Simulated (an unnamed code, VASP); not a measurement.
# Cross-check of SnTeSe between VASP and the unnamed code

Wanted: the spread between two codes on one cell, functional and k mesh. The cell is taken from a series of runs on this material, whose earlier steps may have relaxed, scaled, displaced or heated it; both programs get it as it stands.

Main program and level: unnamed code; plane waves, with VASP 6.6.1 beside it; PBE.

## Step 1: Set-up

The cell holds 3 atoms: 1 Sn, 1 Se and 1 Te. Its edges and angles: a = 3.993 Å, b = 4.023 Å, c = 30.000 Å, α = 90.0°, β = 90.0°, γ = 119.8°. Vacuum lies along c.

## Step 2: unnamed code: zone-centre phonons, PBE

The unnamed code runs on its PAW soft_1 files.

Second derivatives magnify differences that forces hide, and they need a tight electronic threshold.

Input file input.yaml:

```yaml
crystal:
  lattice:
    - [3.9926122787, 0.0, 0.0]
    - [-1.9963061393, 3.4922806974, 0.0]
    - [0.0, 0.0, 30.0]
  atoms:
    - { symbol: Sn, position: [-0.0006560201, -0.0013120402, 0.3352225151] }
    - { symbol: Se, position: [0.3328787788, 0.6657575577, 0.3871064372] }
    - { symbol: Te, position: [0.6677772413, 0.3355544825, 0.2743377142] }
  periodic: [true, true, false]
kpoints:
  mp_grid: { grid: [12, 12, 1] }
hamiltonian:
  xc: pbe
  pseudopotentials: { kind: paw, paw: { folder: soft_1 } }
scf:
  occupations: { method: methfessel_paxton, width: 0.2 }
output:
  eigenvalues: true
phonons:
  method: dfpt
```

Started as:

```sh
dft run input.yaml --threads 8 --pin off --max-ram 16384MiB --backend cpu --events-out ev --progress --plain --runs-dir out
```

Numbers of over 12 decimals in the logs are rounded to 6 here.

What it wrote:

```text
zone centre: on kpoints.mp_grid the ground state, and the responses unless they are solved on pairs of k-points, stand on 43 of the mesh's 144 k-points, reduced under 2 symmetry operations, with k and −k counted as one. Each operation leaves every solved displacement unchanged or reverses it
Engine: dft, x86_64-unknown-linux-gnu
Pseudopotentials: kind: paw
Pseudopotential: Sn, paw, valence charge 14, recommended cutoff 420 eV (normal), soft_1/Sn.paw
Pseudopotential: Se, paw, valence charge 16, recommended cutoff 420 eV (normal), soft_1/Se.paw
Pseudopotential: Te, paw, valence charge 16, recommended cutoff 420 eV (normal), soft_1/Te.paw
Functional definition: PBE
  parameter kappa = 0.804
  parameter beta = 0.066725
  exchange = pbe_x(kappa = kappa, mu = beta*pi^2/3)
  correlation = pbe_c(beta = beta)
Crystal: 3 atoms, lattice volume = 418.300 Å³
Basis set: ecut = 420 eV, 8233 PW (Γ), exchange–correlation on 54×54×432 points (8 copies of the dense FFT grid, shifted against one another)
Bands: 28, of which v1, the nominal top of the filled ones, is band 23 counted from 1 (22 counted from 0)
Symmetry: 2 space group operations
k-points: 43 of 144 (time reversal used)
Non-local potential: Sn, projectors of the file, l = 0: 2, l = 1: 2, l = 2: 2, l = 3: 1
Non-local potential: Se, projectors of the file, l = 0: 2, l = 1: 2, l = 2: 3, l = 3: 1
Non-local potential: Te, projectors of the file, l = 0: 2, l = 1: 2, l = 2: 2, l = 3: 1
PAW form: soft (Blöchl's): semilocal exchange-correlation on the pseudo side does not see the compensation charge
PAW one-centre angular grid: Sn, 590 points (default); XC on 64 Gauss nodes
PAW one-centre angular grid: Se, 590 points (default); XC on 64 Gauss nodes
PAW one-centre angular grid: Te, 590 points (default); XC on 64 Gauss nodes
Initial density: superposition of atomic densities (neutral atoms: chi_scale 0, normalization atom)
Initial wavefunctions: pseudopotential atomic-orbital guess
Functional: x = pbe(κ = 0.804, μ = 0.219515), c = pbe(β = 0.066725)
iter 1 solved again at ethr=1.92e-3 eV; its pass at ethr=3.10e-3 eV (dr2=8.83e-1 eV) is discarded
SCF iter   1: F=—  HF=-18474.147750 eV  |F-HF|=—  |Δ(HF+E_count)|=         —  Δρ=1.11e-2  dr2=8.95e-1  ethr=1.92e-3  ⟨swp⟩=1.1  Hψ=9503  notcnv=0
preconditioner: auto → LDOS  [metal: Δε(μ)=0.024 eV  Ē_g=8.967 eV  σ=0.200 eV  W_gap=0.10  n_scr=48 (ndim 8)  ℏωp=7.3 eV  f_vac=0.754  D(μ)=0.97/eV (n_scr^D=6)  β→1.0]
SCF iter   2: F=—  HF=-18474.075468 eV  |F-HF|=—  |Δ(HF+E_count)|=   7.23e-2  S|Δr|=    0.00e0  Δρ=6.80e-3  dr2=8.94e-1  ethr=1.92e-3  ⟨swp⟩=4.1  Hψ=3083  notcnv=0  defer=9
SCF iter   3: F=—  HF=-18473.957766 eV  |F-HF|=—  |Δ(HF+E_count)|=   1.18e-1  S|Δr|=    0.00e0  Δρ=1.34e-3  dr2=3.07e-2  ethr=1.92e-3  ⟨swp⟩=2.8  Hψ=2094  notcnv=0  defer=11
SCF iter   4: F=—  HF=-18473.955674 eV  |F-HF|=—  |Δ(HF+E_count)|=   2.09e-3  S|Δr|=    0.00e0  Δρ=5.05e-4  dr2=3.06e-3  ethr=6.68e-5  ⟨swp⟩=3.3  Hψ=2345  notcnv=0  defer=11
SCF iter   5: F=—  HF=-18473.955162 eV  |F-HF|=—  |Δ(HF+E_count)|=   5.11e-4  S|Δr|=    0.00e0  Δρ=1.16e-4  dr2=1.35e-4  ethr=6.65e-6  ⟨swp⟩=2.7  Hψ=1873  notcnv=0  defer=11
SCF iter   6: F=—  HF=-18473.955203 eV  |F-HF|=—  |Δ(HF+E_count)|=   4.04e-5  S|Δr|=    0.00e0  Δρ=3.74e-5  dr2=1.28e-5  ethr=2.93e-7  ⟨swp⟩=3.5  Hψ=2595  notcnv=0  defer=11
SCF iter   7: F=—  HF=-18473.955205 eV  |F-HF|=—  |Δ(HF+E_count)|=   1.69e-6  S|Δr|=    0.00e0  Δρ=1.06e-5  dr2=5.06e-7  ethr=2.78e-8  ⟨swp⟩=3.6  Hψ=2329  notcnv=0  defer=11
SCF iter   8: F=—  HF=-18473.955254 eV  |F-HF|=—  |Δ(HF+E_count)|=   4.90e-5  S|Δr|=    0.00e0  Δρ=2.63e-6  dr2=4.10e-8  ethr=1.10e-9  ⟨swp⟩=3.1  Hψ=2277  notcnv=0  defer=11
SCF iter   9: F=—  HF=-18473.955254 eV  |F-HF|=—  |Δ(HF+E_count)|=   3.32e-8  S|Δr|=    0.00e0  Δρ=8.86e-7  dr2=3.05e-9  ethr=8.91e-11  ⟨swp⟩=3.4  Hψ=2550  notcnv=0  defer=11
SCF iter  10: F=—  HF=-18473.955254 eV  |F-HF|=—  |Δ(HF+E_count)|=   3.44e-8  S|Δr|=    0.00e0  Δρ=2.13e-7  dr2=1.53e-10  ethr=6.63e-12  ⟨swp⟩=3.9  Hψ=2837  notcnv=0  defer=11
SCF iter  11: F=-18473.955254 eV  HF=-18473.955254 eV  |F-HF|=3.71e-10  |Δ(HF+E_count)|=   5.63e-9  S|Δr|=    0.00e0  Δρ=4.12e-8  dr2=9.44e-12  ethr=1.00e-12  ⟨swp⟩=14.6  Hψ=9210  notcnv=0
SCF 1 converged in 11 iterations: F = -18473.955254 eV  dr2 = 9.44e-12
  greatest PAW one-centre occupation: 1.000 electrons in one spin orbital (limit 2), on the Se atom at site 1 (counted from 0), in its partial waves of l = 2
DFPT response loops at Γ: preconditioner auto → none (partly filled bands, converged f_vac=0.759); β = 0.50; Broyden in place of MSR1
SCF converged after 11 iterations
Stability not checked: this state was not tested for a lower state beside it, because cold or Methfessel-Paxton smearing, or corrected tetrahedra, fill the levels in a way that the test cannot read (fill_not_monotonic; see scf.lower_state_search)
Free energy (F): -18473.955254 eV
Harris-Foulkes:  -18473.955254 eV  (|F-HF|=3.71e-10)
Internal energy: -18473.954030 eV  (E = F + TS)
E sigma→0 (E₀):  -18473.954948 eV
Entropy (-TS):   -0.001224 eV (-0.408 meV/atom)
Fermi energy:    -5.269234 eV
--- Per-component energies (eV) ---
  E_band       = -1375.015293
  E_kinetic    = 449.030178
  E_local      = -84817.626417  (includes V_loc(G=0)·N_el)
  E_nonlocal   = -143.392712
  E_hartree    = 42158.720402
  E_xc         = -331.548145
  E_vxc        = -270.093498  (∫ρ·V_xc dr)
  E_paw        = -11172.473595  (= ΣΔE_a)
  E_vpaw       = -910.373529  (= ΣTr[D̂ρ^β])
  E_aug_tail   = 0.000029  (compensation charges beyond the density's cutoff)
  E_ewald      = 35383.336230
  E_smearing   = -0.001224  (= −TS)
  E_closure    = 0.000000  (closes the sum)
  Σ components = -18473.955254   (vs F -18473.955254, Δ=0.00e0)
--- Band table (eV; the first three rows and the last of 43) ---
  k-point 0: bands = [... 19 lower, -6.4595, -6.4260, -5.2675, -5.1889, -4.6413, -2.6052, -1.7422 (-1.7422°), -1.6894, ... 1 higher]
  k-point 1: bands = [... 19 lower, -6.7962, -6.5540, -5.7777, -5.2266, -4.2529, -2.2569, -1.7819 (-1.7819°), -1.5420, ... 1 higher]
  k-point 2: bands = [... 19 lower, -6.8580, -6.8527, -6.5148, -5.3399, -3.9734, -2.2656, -1.1968 (-1.1967°), -1.1003, ... 1 higher]
  k-point 42: bands = [... 19 lower, -8.8108, -7.9890, -6.8685, -6.1717, -4.3199, -1.5623, -0.7423, -0.3066, ... 1 higher]
  ° read free of the cell's end (the report's vacuum.weakly_bound_levels)
--- Phonons (Γ-DFPT): 9 representative perturbations + reference, on 43 of 144 k-points (Σ response iterations 32) ---
  k mesh reduced under 2 symmetry operations, with k and −k counted as one. Each operation leaves every solved displacement unchanged or reverses it
  ASR residual: 2.051e-4 → 0.000e0 eV/Å²; symmetrization residual: 3.768e-5 eV/Å²
  ASR residual per site (eV/Å²): 2.05e-4 7.00e-5 1.21e-4
  Γ frequencies (cm⁻¹): 0.00 0.00 0.00 75.64 78.59 111.88 114.86 130.57 206.06
  non-analytic LO–TO correction: not included (Born effective charges unavailable; polar crystals: no LO–TO splitting at Γ)
```

The job ended after 56 s (8 threads of AMD EPYC 7B13 (Zen 3), shared host; peak memory 2.3 GiB).

In the SCF lines HF is the Harris–Foulkes energy and dr2 the Hartree energy of the density residual, in eV; the loop may stop once dr2 is under the threshold and the program's other checks hold. Hψ counts applications of the Hamiltonian.

(Part 1 of 2 ends here.)

[Lines on the potential files, build, host, timing and source positions are cut from VASP's logs without a mark.]

[Logs are printed without paths, hosts, clocks, repeated set-up lines and the standing remarks that a program may print on its own settings, such as how far it seeks lower states.]

[Hosts, paths, dates, database ids (printed as entryN), source tags and the programs' standing remarks are cut or masked in the printed files.]

[VASP runs that did not converge can be left out without a line of their own.]
